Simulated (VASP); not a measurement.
Method: optB88-vdW, VASP's PBE PAW potentials (set 64) (plane waves; VASP).

Input for VASP

**KPOINTS**
```
k-points along high-symmetry lines
15
Line-mode
Reciprocal
  0.000000   0.000000   0.000000 ! GAMMA
  0.500000   0.000000   0.500000 ! X

  0.500000   0.000000   0.500000 ! X
  0.625000   0.250000   0.625000 ! U

  0.375000   0.375000   0.750000 ! K
  0.000000   0.000000   0.000000 ! GAMMA

  0.000000   0.000000   0.000000 ! GAMMA
  0.500000   0.500000   0.500000 ! L

  0.500000   0.500000   0.500000 ! L
  0.500000   0.250000   0.750000 ! W

  0.500000   0.250000   0.750000 ! W
  0.500000   0.000000   0.500000 ! X
```

File POSCAR:
```
Ni
1
   -0.0000000000     1.7545181792     1.7545181792
    1.7545181792     0.0000000000     1.7545181792
    1.7545181792     1.7545181792     0.0000000000
Ni
1
Direct
  0.0000000000   0.0000000000   0.0000000000
```

**INCAR**
```
SYSTEM = Ni
PREC = Accurate
ENCUT = 520
EDIFF = 1E-7
NELM = 100
ALGO = Normal
LREAL = .FALSE.
LASPH = .TRUE.
ISMEAR = 0
SIGMA = 0.05
GGA = BO
PARAM1 = 0.1833333333
PARAM2 = 0.22
LUSE_VDW = .TRUE.
AGGAC = 0.0
LMAXMIX = 4
ISPIN = 2
MAGMOM = 0.6
LORBIT = 11
LWAVE = .FALSE.
LCHARG = .FALSE.
ICHARG = 11
```

POTCAR, in this order: Ni (PBE.64 set). Program: vasp_std. Read from the step before: CHGCAR.

Output

OUTCAR:
```
 ion  position               nearest neighbor table
   1  0.000  0.000  0.000-
  LATTYP: Found a face centered cubic cell.
 ALAT       =     3.5090363584
 Subroutine PRICEL returns:
 Original cell was already a primitive cell.
 Subroutine GETGRP returns: Found 48 space group operations
The static configuration has the point symmetry O_h .
The dynamic configuration has the point symmetry O_h .
The overall configuration has the point symmetry O_h .
 Subroutine INISYM returns: Found 48 space group operations
   k-points           NKPTS =     90   k-points in BZ     NKDIM =     90   number of bands    NBANDS=      9
   number of dos      NEDOS =    301   number of ions     NIONS =      1
   total plane-waves  NPLWV =   5832
   dimension x,y,z NGX =    18 NGY =   18 NGZ =   18
   dimension x,y,z NGXF=    36 NGYF=   36 NGZF=   36
   ions per type =               1
   PREC   = accura    normal or accurate (medium, high low for compatibility)
   ISTART =      0    job   : 0-new  1-cont  2-samecut
   ICHARG =     11    charge: 1-file 2-atom 10-const
   ISPIN  =      2    spin polarized calculation?
   LNONCOLLINEAR =      F non collinear calculations
   LSORBIT =      F    spin-orbit coupling
   INIWAV =      1    electr: 0-lowe 1-rand  2-diag
   ENCUT  =  520.0 eV  38.22 Ry    6.18 a.u.   4.61  4.61  4.61*2*pi/ulx,y,z
   NELM   =    100;   NELMIN=  2; NELMDL= -5     # of ELM steps
   EDIFF  = 0.1E-06   stopping-criterion for ELM
   LREAL  =      F    real-space projection
   NLSPLINE    = F    spline interpolate recip. space projectors
   LMAXMIX     =    4 max onsite mixed and CHGCAR
   VOSKOWN=      0    Vosko Wilk Nusair interpolation
   EDIFFG = 0.1E-05   stopping-criterion for IOM
   NSW    =      0    number of steps for IOM
   NBLOCK =      1;   KBLOCK =      1    inner block; outer block
   IBRION =     -1    ionic relax: 0-MD 1-quasi-New 2-CG
   NFREE  =      0    steps in history (QN), initial steepest desc. (CG)
   ISIF   =      2    stress and relaxation
   ISYM   =      2    0-nonsym 1-usesym 2-fastsym
   TEIN   =    0.0    initial temperature
   TEBEG  =    0.0;   TEEND  =   0.0 temperature during run
...
```

File OSZICAR:
```
       N       E                     dE             d eps       ncg     rms          rms(c)
DAV:   1     0.270455506760E+02    0.27046E+02   -0.49183E+03  3288   0.146E+03
DAV:   2    -0.263812239781E+01   -0.29684E+02   -0.28545E+02  3264   0.170E+02
DAV:   3    -0.307962294006E+01   -0.44150E+00   -0.44098E+00  4023   0.274E+01
DAV:   4    -0.308323195318E+01   -0.36090E-02   -0.36083E-02  3954   0.201E+00
DAV:   5    -0.308330968572E+01   -0.77733E-04   -0.77729E-04  4010   0.236E-01
DAV:   6    -0.308331230638E+01   -0.26207E-05   -0.26191E-05  4227   0.348E-02
DAV:   7    -0.308331236363E+01   -0.57245E-07   -0.57725E-07  3647   0.385E-03
   1 F= -.30833124E+01 E0= -.30819719E+01  d E =-.268088E-02  mag=     0.5899
```

File OUTCAR:
```



 magnetization (x)

# of ion       s       p       d       tot
------------------------------------------
    1       -0.005  -0.021   0.810   0.784
```
(Selected blocks of OUTCAR.)

File OUTCAR:
```
 val. band max:        9.3250735785   @ k =   0.5000   0.0000   0.5000

 cond. band min:       9.3426737294   @ k =   0.4286   0.4286   0.4286



 spin component 1

 k-point     1 :       0.0000    0.0000    0.0000
  band No.  band energies     occupation
      1       0.3405      1.00000
      2       6.8924      1.00000
      3       6.8924      1.00000
      4       6.8924      1.00000
      5       8.0640      1.00000
      6       8.0640      1.00000
      7      33.3709      0.00000
      8      37.0495      0.00000
      9      37.0495      0.00000

 k-point     2 :       0.0357    0.0000    0.0357
  band No.  band energies     occupation
      1       0.4077      1.00000
      2       6.8683      1.00000
      3       6.9113      1.00000
      4       6.9113      1.00000
      5       8.0416      1.00000
      6       8.0727      1.00000
      7      33.2173      0.00000
      8      36.4230      0.00000
      9      36.4416      0.00000

 k-point     3 :       0.0714    0.0000    0.0714
  band No.  band energies     occupation
      1       0.6078      1.00000
      2       6.7976      1.00000
      3       6.9676      1.00000
      4       6.9676      1.00000
      5       7.9765      1.00000
      6       8.0986      1.00000
      7      32.8250      0.00000
      8      35.1912      0.00000
      9      35.1974      0.00000

 k-point     4 :       0.1071    0.0000    0.1071
  band No.  band energies     occupation
      1       0.9366      1.00000
      2       6.6846      1.00000
      3       7.0603      1.00000
      4       7.0603      1.00000
      5       7.8747      1.00000
      6       8.1403      1.00000
      7      32.3210      0.00000
      8      33.8313      0.00000
      9      33.8317      0.00000

 k-point     5 :       0.1429    0.0000    0.1429
  band No.  band energies     occupation
      1       1.3856      1.00000
      2       6.5363      1.00000
...
```

The density is held fixed in this step, so its total energy and stress have no physical meaning. The site moment in the table is summed over the k-points of the path only, so it isn't the moment of the crystal. Ni is a metal: the printed valence band maximum and conduction band minimum are only the sampled levels next to this run's Fermi level, and there is no gap between them. That Fermi level and the occupations come from filling the k-points of the path only, so the crystal's Fermi level has to be taken from the self-consistent run on a regular mesh.

The crystal is ferromagnetic Ni in the fcc structure. It was relaxed first.
